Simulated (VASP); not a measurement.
Method: vdW-DF-cx, VASP's PBE PAW potentials (set 64) (plane waves; VASP 6.6.1).

VASP ran on this input.

**INCAR**
```
SYSTEM = WSe2
PREC = Accurate
ENCUT = 520
EDIFF = 1E-6
NELM = 100
ALGO = Normal
LREAL = .FALSE.
LASPH = .TRUE.
ISMEAR = 0
SIGMA = 0.05
GGA = CX
LUSE_VDW = .TRUE.
AGGAC = 0.0
LMAXMIX = 6
LWAVE = .FALSE.
LCHARG = .FALSE.
IBRION = 2
ISIF = 3
NSW = 60
EDIFFG = -0.02
```

POSCAR:
```
WSe2
1.0
  1.6354512479  -2.8326843329   0.0000000000
  1.6354512479   2.8326843329   0.0000000000
  0.0000000000   0.0000000000  13.0221052415
W Se
2 4
Direct
  0.3333330000   0.6666670000   0.2500000000
  0.6666670000   0.3333330000   0.7500000000
  0.3333330000   0.6666670000   0.8789137139
  0.6666670000   0.3333330000   0.3789137139
  0.6666670000   0.3333330000   0.1210862861
  0.3333330000   0.6666670000   0.6210862861
```

File KPOINTS:
```
Regular mesh
0
G
 7 7 2
0 0 0
```

POTCAR, in this order: W_sv Se (PBE.64 set). Program: vasp_std.

What VASP printed:

**OSZICAR**
```
       N       E                     dE             d eps       ncg     rms          rms(c)
DAV:   1     0.521355334435E+03    0.52136E+03   -0.28392E+04  1112   0.164E+03
DAV:   2    -0.769498889464E+00   -0.52212E+03   -0.51191E+03  1216   0.427E+02
DAV:   3    -0.330487806680E+02   -0.32279E+02   -0.31407E+02  1200   0.947E+01
DAV:   4    -0.339533278636E+02   -0.90455E+00   -0.89941E+00  1219   0.155E+01
DAV:   5    -0.339760284903E+02   -0.22701E-01   -0.22687E-01  1272   0.230E+00    0.306E+01
DAV:   6    -0.324951539891E+02    0.14809E+01   -0.99094E+00  1129   0.175E+01    0.111E+01
DAV:   7    -0.322816579153E+02    0.21350E+00   -0.44232E+00  1139   0.879E+00    0.567E+00
DAV:   8    -0.321106817749E+02    0.17098E+00   -0.74039E-01  1280   0.477E+00    0.119E+00
DAV:   9    -0.321126612221E+02   -0.19794E-02   -0.61937E-02  1242   0.127E+00    0.770E-01
DAV:  10    -0.321113531940E+02    0.13080E-02   -0.18956E-02  1278   0.884E-01    0.202E-01
DAV:  11    -0.321112633743E+02    0.89820E-04   -0.29214E-03  1226   0.334E-01    0.172E-01
DAV:  12    -0.321112250132E+02    0.38361E-04   -0.11841E-04  1282   0.632E-02    0.104E-01
DAV:  13    -0.321112141162E+02    0.10897E-04   -0.16160E-04  1256   0.702E-02    0.583E-03
DAV:  14    -0.321112148463E+02   -0.73018E-06   -0.47382E-06  1039   0.139E-02
   1 F= -.32111215E+02 E0= -.32111215E+02  d E =-.321112E+02
       N       E                     dE             d eps       ncg     rms          rms(c)
DAV:   1    -0.324211534075E+02   -0.30994E+00   -0.85066E+00  1034   0.252E+01    0.636E+00
DAV:   2    -0.321616929435E+02    0.25946E+00   -0.17701E+00  1131   0.836E+00    0.170E+00
DAV:   3    -0.321009201488E+02    0.60773E-01   -0.45238E-01  1139   0.258E+00    0.869E-01
DAV:   4    -0.320846433388E+02    0.16277E-01   -0.66628E-02  1146   0.162E+00    0.391E-01
DAV:   5    -0.320841104583E+02    0.53288E-03   -0.80905E-03  1297   0.529E-01    0.384E-01
DAV:   6    -0.320838325236E+02    0.27793E-03   -0.26469E-03  1227   0.272E-01    0.127E-01
DAV:   7    -0.320837637894E+02    0.68734E-04   -0.49686E-04  1187   0.161E-01    0.442E-02
DAV:   8    -0.320837651455E+02   -0.13561E-05   -0.29820E-05  1189   0.356E-02    0.138E-02
DAV:   9    -0.320837646143E+02    0.53118E-06   -0.38731E-06   989   0.104E-02
   2 F= -.32083765E+02 E0= -.32083765E+02  d E =0.274502E-01
       N       E                     dE             d eps       ncg     rms          rms(c)
DAV:   1    -0.322738947550E+02   -0.19013E+00   -0.39751E+00  1027   0.169E+01    0.452E+00
DAV:   2    -0.321501280862E+02    0.12377E+00   -0.67860E-01  1107   0.543E+00    0.112E+00
DAV:   3    -0.321248331065E+02    0.25295E-01   -0.15061E-01  1131   0.157E+00    0.519E-01
DAV:   4    -0.321188425168E+02    0.59906E-02   -0.24512E-02  1167   0.982E-01    0.316E-01
DAV:   5    -0.321184771155E+02    0.36540E-03   -0.30771E-03  1241   0.348E-01    0.258E-01
DAV:   6    -0.321183673123E+02    0.10980E-03   -0.10331E-03  1236   0.167E-01    0.702E-02
DAV:   7    -0.321183493532E+02    0.17959E-04   -0.20729E-04  1219   0.100E-01    0.276E-02
DAV:   8    -0.321183466939E+02    0.26593E-05   -0.14617E-05  1224   0.256E-02    0.110E-02
DAV:   9    -0.321183467041E+02   -0.10227E-07   -0.13213E-06   755   0.700E-03
   3 F= -.32118347E+02 E0= -.32118347E+02  d E =-.713186E-02
       N       E                     dE             d eps       ncg     rms          rms(c)
DAV:   1    -0.321183586685E+02   -0.11975E-04   -0.33340E-04  1083   0.156E-01    0.416E-02
DAV:   2    -0.321183489272E+02    0.97413E-05   -0.59532E-05  1177   0.502E-02    0.105E-02
DAV:   3    -0.321183469800E+02    0.19472E-05   -0.13729E-05  1094   0.148E-02    0.492E-03
DAV:   4    -0.321183465823E+02    0.39779E-06   -0.20782E-06   780   0.938E-03
   4 F= -.32118347E+02 E0= -.32118347E+02  d E =-.713174E-02
       N       E                     dE             d eps       ncg     rms          rms(c)
DAV:   1    -0.321192663791E+02   -0.91940E-03   -0.28856E-02  1008   0.117E+00    0.152E-01
DAV:   2    -0.321187131256E+02    0.55325E-03   -0.25491E-03  1194   0.267E-01    0.798E-02
DAV:   3    -0.321185847603E+02    0.12837E-03   -0.28214E-04  1193   0.101E-01    0.335E-02
DAV:   4    -0.321185513797E+02    0.33381E-04   -0.85009E-05  1200   0.469E-02    0.192E-02
DAV:   5    -0.321185495886E+02    0.17911E-05   -0.11099E-05   987   0.171E-02    0.532E-03
DAV:   6    -0.321185493756E+02    0.21300E-06   -0.18289E-06   694   0.886E-03
   5 F= -.32118549E+02 E0= -.32118549E+02  d E =-.202793E-03
```

OUTCAR:
```
------------------------ aborting loop because EDIFF is reached ----------------------------------------
  FORCE on cell =-STRESS in cart. coord.  units (eV):
  Direction    XX          YY          ZZ          XY          YZ          ZX
  --------------------------------------------------------------------------------------
  Total        0.0146178      0.0146178     -0.0608120      0.0000000      0.0000000      0.0000000
  in kB        0.1923363      0.1923363     -0.8001425      0.0000000      0.0000000      0.0000000
  external PRESSURE =      -0.1384900 kB  Pullay stress =       0.0000000 kB
  volume of cell :      121.77
      direct lattice vectors                 reciprocal lattice vectors
     1.641126642 -2.842514401  0.000000000     0.304668748 -0.175900604 -0.000000000
     1.641126642  2.842514401  0.000000000     0.304668748  0.175900604  0.000000000
     0.000000000 -0.000000000 13.051421414    -0.000000000  0.000000000  0.076620007
 POSITION                                       TOTAL-FORCE (eV/Angst)
 -----------------------------------------------------------------------------------
      1.64113      0.94751      3.26286        -0.000000     -0.000000      0.000000
      1.64113     -0.94751      9.78857         0.000000      0.000000      0.000000
      1.64113      0.94751     11.47482        -0.000000      0.000000      0.018664
      1.64113     -0.94751      4.94911         0.000000      0.000000      0.018664
      1.64113     -0.94751      1.57660         0.000000      0.000000     -0.018664
      1.64113      0.94751      8.10231         0.000000      0.000000     -0.018664
 -----------------------------------------------------------------------------------
    total drift:                                0.000000      0.001063     -0.000034
  FREE ENERGIE OF THE ION-ELECTRON SYSTEM (eV)
  ---------------------------------------------------
  free  energy   TOTEN  =       -32.1185493756 eV

  energy  without entropy=      -32.1185493756  energy(sigma->0) =      -32.11854938

 reached required accuracy - stopping structural energy minimisation
```
(Selected blocks of OUTCAR.)

### CONTCAR
```
WSe2
   1.00000000000000
     1.6411266421673327   -2.8425144007708165    0.0000000000000000
     1.6411266421673327    2.8425144007708165    0.0000000000000000
     0.0000000000000000   -0.0000000000000000   13.0514214138318625
  W               Se
     2     4
Direct
     0.3333330000000032    0.6666669999999968    0.2500000000000000
     0.6666669999999968    0.3333330000000032    0.7500000000000000
     0.3333330000000032    0.6666669999999968    0.8792009834920470
     0.6666669999999968    0.3333330000000032    0.3792009834920470
     0.6666669999999968    0.3333330000000032    0.1207990165079530
     0.3333330000000032    0.6666669999999968    0.6207990165079530
```

OUTCAR:
```
 val. band max:        6.0843267238   @ k =   0.0000   0.0000   0.0000

 cond. band min:       7.1858226549   @ k =   0.1429   0.1429   0.0000


 Fermi energy:         6.3495465444

 k-point     1 :       0.0000    0.0000    0.0000
  band No.  band energies     occupation
      1     -68.1921      2.00000
      2     -68.1921      2.00000
      3     -32.4321      2.00000
      4     -32.4321      2.00000
      5     -32.2920      2.00000
      6     -32.2920      2.00000
      7     -32.2920      2.00000
      8     -32.2920      2.00000
      9      -9.1162      2.00000
     10      -8.8681      2.00000
     11      -7.9673      2.00000
     12      -7.5559      2.00000
     13      -0.9897      2.00000
     14       0.1013      2.00000
     15       2.4664      2.00000
     16       3.5319      2.00000
     17       3.5319      2.00000
     18       3.5483      2.00000
     19       3.5483      2.00000
     20       4.6503      2.00000
     21       4.6503      2.00000
     22       4.7031      2.00000
     23       4.7031      2.00000
     24       4.9606      2.00000
     25       5.0120      2.00000
     26       6.0843      2.00000
     27       8.7916      0.00000
     28       8.7917      0.00000
     29       8.8431      0.00000
     30       8.8542      0.00000
     31       8.8640      0.00000

 k-point     2 :       0.1429    0.0000    0.0000
  band No.  band energies     occupation
      1     -68.1901      2.00000
      2     -68.1901      2.00000
      3     -32.4235      2.00000
      4     -32.4235      2.00000
      5     -32.3372      2.00000
      6     -32.3372      2.00000
      7     -32.3026      2.00000
      8     -32.3026      2.00000
      9      -8.8108      2.00000
     10      -8.5658      2.00000
     11      -7.7961      2.00000
     12      -7.4146      2.00000
     13      -0.5980      2.00000
     14       0.4864      2.00000
     15       2.2079      2.00000
     16       2.6737      2.00000
     17       2.7232      2.00000
...
```

Unless said otherwise, spin-orbit coupling is left out, though it shifts the bands of the heavy elements here.

The compound is WSe2 in the 2H layered structure. This run relaxes it. The band edges printed are the extremes on the 7×7×2 mesh only, which misses K and the exact conduction-band minimum between Γ and K, so the gap between them is too wide. Symmetry was kept, so distortions that lower it aren't found. The start is the result of an earlier pass.
